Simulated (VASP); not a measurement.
# Nb3Cd (Fm-3m) in VASP: notebook

The runs below take Nb3Cd through single point, relaxation of cell and atoms, with r2SCAN.

Program: VASP 6.6.1. These are calculated values, not measurements. Logs are shortened: lines on timing, memory, paths and dates and some standing lists are left out, and cuts for length are marked.

### 1 The cell of the first run

Symmetry: Fm-3m, No. 225, cubic system. Conventional cell: a = 6.668 Å, b = 6.668 Å, c = 6.668 Å, α = 90.00°, β = 90.00°, γ = 90.00°. Within 3.8 Å of Cd (site symmetry m-3m) lie 14 Nb at 2.89 to 3.33 Å. Nb (site symmetry m-3m) has 8 Nb at 2.89 Å and 6 Cd at 3.33 Å within 3.8 Å. Within 3.8 Å of Nb (site symmetry -43m) lie 4 Cd at 2.89 Å and 10 Nb at 2.89 to 3.33 Å.

### 2 Single point, r2SCAN

Contents of POSCAR:

```
Nb3Cd
1.0
    0.0000000000      3.3338885475      3.3338885475
    3.3338885475      0.0000000000      3.3338885475
    3.3338885475      3.3338885475      0.0000000000
Cd Nb
1 3
Direct
    0.0000000000      0.0000000000      0.0000000000
    0.5000000000      0.5000000000      0.5000000000
    0.2500000000      0.2500000000      0.2500000000
    0.7500000000      0.7500000000      0.7500000000
```

Contents of INCAR.step1:

```
SYSTEM = Nb3Cd
  PREC = Accurate
  ENCUT = 550
  ISMEAR = -1
  SIGMA = 0.05
  LREAL = .False.
  LASPH = .True.
  NELM = 120
  NBANDS = 34
  GGA = PE
  ALGO = Normal
  EDIFF = 1E-5
  LWAVE = .True.
  LCHARG = .False.
  GGA_COMPAT = .False.
```

Contents of INCAR.step2:

```
SYSTEM = Nb3Cd
  PREC = Accurate
  ENCUT = 550
  EDIFF = 1E-6
  ISMEAR = -1
  SIGMA = 0.05
  LREAL = .False.
  LASPH = .True.
  NELM = 120
  ALGO = Normal
  ISIF = 2
  LWAVE = .False.
  LCHARG = .True.
  METAGGA = R2SCAN
  LMIXTAU = .True.
  LELF = .True.
  LVHAR = .True.
  NBANDS = 34
  ISTART = 1
  GGA_COMPAT = .False.
```

Contents of KPOINTS:

```
regular mesh
0
Gamma
  6 6 6
  0 0 0
```

Potentials or basis: VASP PAW PBE potentials, release 64 (Cd, Nb_sv).

The run is started by

```sh
> cat potpaw_PBE.64/Cd/POTCAR potpaw_PBE.64/Nb_sv/POTCAR > POTCAR
> cp INCAR.step1 INCAR
> mpirun -np 1 vasp_std > vasp.out
> cp INCAR.step2 INCAR
> mpirun -np 1 vasp_std > vasp.out
```

OUTCAR:

```text
SYSTEM = Nb3Cd
   PREC = Accurate
   ENCUT = 550
   EDIFF = 1E-6
   ISMEAR = -1
   LREAL = .False.
   LASPH = .True.
   NELM = 120
   ISIF = 2
   METAGGA = R2SCAN
   ISTART = 1

 ion  position               nearest neighbor table
   1  0.000  0.000  0.000-   3 2.89   4 2.89   4 2.89   4 2.89   4 2.89   3 2.89   3 2.89   3 2.89
                             2 3.33   2 3.33   2 3.33   2 3.33   2 3.33   2 3.33
   2  0.500  0.500  0.500-   3 2.89   4 2.89   3 2.89   3 2.89   3 2.89   4 2.89   4 2.89   4 2.89
                             1 3.33   1 3.33   1 3.33   1 3.33   1 3.33   1 3.33
   3  0.250  0.250  0.250-   1 2.89   2 2.89   1 2.89   1 2.89   1 2.89   2 2.89   2 2.89   2 2.89

   4  0.750  0.750  0.750-   1 2.89   2 2.89   2 2.89   2 2.89   2 2.89   1 2.89   1 2.89   1 2.89

  LATTYP: Found a face centered cubic cell.
 ALAT       =     6.6677770950

  Lattice vectors:

 A1 = (   0.0000000000,   3.3338885475,   3.3338885475)
 A2 = (   3.3338885475,   0.0000000000,   3.3338885475)
 A3 = (   3.3338885475,   3.3338885475,   0.0000000000)

Analysis of symmetry for initial positions (statically):
=====================================================================
 Subroutine PRICEL returns:
 Original cell was already a primitive cell.

 Routine SETGRP: Setting up the symmetry group for a
 face centered cubic supercell.

 Subroutine GETGRP returns: Found 48 space group operations
 (whereof 48 operations were pure point group operations)
 out of a pool of 48 trial point group operations.

The static configuration has the point symmetry O_h .

Analysis of symmetry for dynamics (positions and initial velocities):
=====================================================================
 Subroutine PRICEL returns:
 Original cell was already a primitive cell.

 Routine SETGRP: Setting up the symmetry group for a
 face centered cubic supercell.

 Subroutine GETGRP returns: Found 48 space group operations
 (whereof 48 operations were pure point group operations)
 out of a pool of 48 trial point group operations.

The dynamic configuration has the point symmetry O_h .

 Subroutine INISYM returns: Found 48 space group operations
 (whereof 48 operations are pure point group operations),
 and found     1 'primitive' translations

----------------------------------------------------------------------------------------

[... 84 lines left out ...]
   LASPH  =      T    aspherical Exc in radial PAW
   ENCUT  =  550.0 eV  40.42 Ry    6.36 a.u.   9.02  9.02  9.02*2*pi/ulx,y,z
   NELM   =    120;   NELMIN=  2; NELMDL=  0     # of ELM steps
   EDIFF  = 0.1E-05   stopping-criterion for ELM
   LREAL  =      F    real-space projection
   EDIFFG = 0.1E-04   stopping-criterion for IOM
   NSW    =      0    number of steps for IOM
   IBRION =     -1    ionic relax: 0-MD 1-quasi-New 2-CG
   NFREE  =      0    steps in history (QN), initial steepest desc. (CG)
   ISIF   =      2    stress and relaxation
   ISYM   =      2    0-nonsym 1-usesym 2-fastsym
   POTIM  = 0.5000    time-step for ionic-motion
   TEBEG  =    0.0;   TEEND  =   0.0 temperature during run
   PSTRESS=    0.0 pullay stress
   NELECT =      51.0000    total number of electrons
   NUPDOWN=      -1.0000    fix difference up-down
   EMIN   =  10.00;   EMAX   =-10.00  energy-range for DOS
   EFERMI =   0.00;   METHOD = LEGACY
   ISMEAR =    -1;   SIGMA  =   0.05  broadening in eV -4-tet -1-fermi 0-gaus
   EFERMI_NEDOS =   21; number of points for ismear=-14 and -15
   IALGO  =     38    algorithm
   IMIX   =      4    mixing-type and parameters
     AMIX     =   0.40;   BMIX     =  1.00
     AMIX_MAG =   1.60;   BMIX_MAG =  1.00
  volume/ion in A,a.u.               =      18.53       125.03
  Fermi-wavevector in a.u.,A,eV,Ry     =   1.445342  2.731299 28.422736  2.089012
  Thomas-Fermi vector in A             =   2.563534
   LORBIT       =      0    0 simple, 1 ext, 2 COOP (PROOUT), +10 PAW based schemes
   METAGGA = R2SCAN    functional components
   LHFCALC =     F    Hartree Fock is set to
   AEXX    =    0.0000 exact exchange contribution
   IVDW    =     0    specifies the selected vdW correction
   LEPSILON=     F    determine dielectric tensor
   LRPA    =     F    only Hartree local field effects (RPA)
 non-spin polarized calculation
  energy-cutoff  :      550.00
  volume of cell :       74.11
 maximum number of plane-waves:      2200
   NGX = 17   NGY = 17   NGZ = 17

 number of electron      51.0000004 magnetization

 Free energy of the ion-electron system (eV)
  ---------------------------------------------------
  ext. energy  EPLUGINS =         0.00000000
  ---------------------------------------------------
  free energy    TOTEN  =       -93.63923756 eV

  energy without entropy =      -93.61021624  energy(sigma->0) =      -93.62472690

 E-fermi :   9.0773     XC(G=0): -13.3316

 val. band max:        9.0719189143   @ k =  -0.3333   0.1667   0.0000
 cond. band min:       9.1410685462   @ k =   0.5000   0.1667   0.0000
 fundamental gap:      0.0691496319
 Fermi energy:         9.0772595849

 k-point     1 :       0.0000    0.0000    0.0000
  band No.  band energies     occupation
      1     -47.5598      2.00000
      2     -47.4764      2.00000
      3     -46.7882      2.00000
      4     -22.9728      2.00000
      5     -22.9728      2.00000
      6     -22.9728      2.00000
[... 581 lines left out ...]
     33      12.7197      0.00000
     34      13.0963      0.00000

------------------------ aborting loop because EDIFF is reached ----------------------------------------

  FORCE on cell =-STRESS in cart. coord.  units (eV):
  Direction    XX          YY          ZZ          XY          YZ          ZX
  --------------------------------------------------------------------------------------
  -------------------------------------------------------------------------------------
  Total        0.1059922      0.1059922      0.1059922      0.0000000      0.0000000      0.0000000
  in kB        2.2914022      2.2914022      2.2914022      0.0000000      0.0000000      0.0000000
  external PRESSURE =       2.2914022 kB  Pullay stress =       0.0000000 kB

 VOLUME and BASIS-vectors are now :
 -----------------------------------------------------------------------------
  energy-cutoff  :      550.00
  volume of cell :       74.11
      direct lattice vectors                 reciprocal lattice vectors
     0.000000000  3.333888547  3.333888547    -0.149975020  0.149975020  0.149975020
     3.333888547  0.000000000  3.333888547     0.149975020 -0.149975020  0.149975020
     3.333888547  3.333888547  0.000000000     0.149975020  0.149975020 -0.149975020

 POSITION                                       TOTAL-FORCE (eV/Angst)
 -----------------------------------------------------------------------------------
      0.00000      0.00000      0.00000        -0.000000      0.000000     -0.000000
      3.33389      3.33389      3.33389        -0.000000     -0.000000     -0.000000
      1.66694      1.66694      1.66694         0.000000      0.000000      0.000000
      5.00083      5.00083      5.00083        -0.000000     -0.000000     -0.000000
 -----------------------------------------------------------------------------------
    total drift:                                0.000000      0.000000      0.000000

  FREE ENERGIE OF THE ION-ELECTRON SYSTEM (eV)
  ---------------------------------------------------
  free  energy   TOTEN  =       -93.6392375557 eV

  energy  without entropy=      -93.6102162357  energy(sigma->0) =      -93.62472690
```

OUTCAR.step1:

```text
SYSTEM = Nb3Cd
   PREC = Accurate
   ENCUT = 550
   ISMEAR = -1
   LREAL = .False.
   LASPH = .True.
[... 811 lines left out ...]
      3.33389      3.33389      3.33389         0.000000      0.000000      0.000000
      1.66694      1.66694      1.66694         0.000000      0.000000      0.000000
      5.00083      5.00083      5.00083        -0.000000     -0.000000     -0.000000
 -----------------------------------------------------------------------------------
    total drift:                                0.000000      0.000000      0.000000

  FREE ENERGIE OF THE ION-ELECTRON SYSTEM (eV)
  ---------------------------------------------------
  free  energy   TOTEN  =       -30.3191620742 eV

  energy  without entropy=      -30.2883992146  energy(sigma->0) =      -30.30378064
```

OSZICAR.step1:

```text
N       E                     dE             d eps       ncg     rms          rms(c)
DAV:   1     0.651278709677E+03    0.65128E+03   -0.28878E+04  1088   0.163E+03
DAV:   2     0.203277505102E+02   -0.63095E+03   -0.61583E+03  1164   0.629E+02
DAV:   3    -0.283899947332E+02   -0.48718E+02   -0.46397E+02  1872   0.129E+02
DAV:   4    -0.317188473266E+02   -0.33289E+01   -0.32748E+01  1720   0.300E+01
DAV:   5    -0.319350145921E+02   -0.21617E+00   -0.21573E+00  1784   0.690E+00    0.124E+01
DAV:   6    -0.306087003670E+02    0.13263E+01   -0.52699E+00  1616   0.192E+01    0.657E+00
DAV:   7    -0.304180532005E+02    0.19065E+00   -0.19466E+00  1796   0.962E+00    0.407E+00
DAV:   8    -0.303128001560E+02    0.10525E+00   -0.50895E-01  1608   0.599E+00    0.204E+00
DAV:   9    -0.303184619790E+02   -0.56618E-02   -0.59297E-02  1502   0.234E+00    0.441E-01
DAV:  10    -0.303190052566E+02   -0.54328E-03   -0.71060E-03  1840   0.739E-01    0.169E-01
DAV:  11    -0.303191708547E+02   -0.16560E-03   -0.59356E-04  1572   0.198E-01    0.439E-02
DAV:  12    -0.303191620742E+02    0.87804E-05   -0.47240E-05  1414   0.520E-02
   1 F= -.30319162E+02 E0= -.30303781E+02  d E =-.307629E-01
```

It took 2.5 min on 1 thread of Intel Xeon Platinum 8259CL at 2.50GHz (Skylake/Cascade Lake), shared host; peak memory 0.23 GiB.

What came out:

```yaml
Free_energy: -93.6392 eV
Pressure: 0.2 GPa
Band_gap_on_the_k_mesh: zero (an odd number of electrons rules out a gap without spin polarisation)
```

Caveat: the PAW data sets were made with another functional, which shifts forces and pressure a little.

(Part 1 of 2 ends here.)

The gap in the log of VASP goes by the Fermi energy; the results here count the filled bands.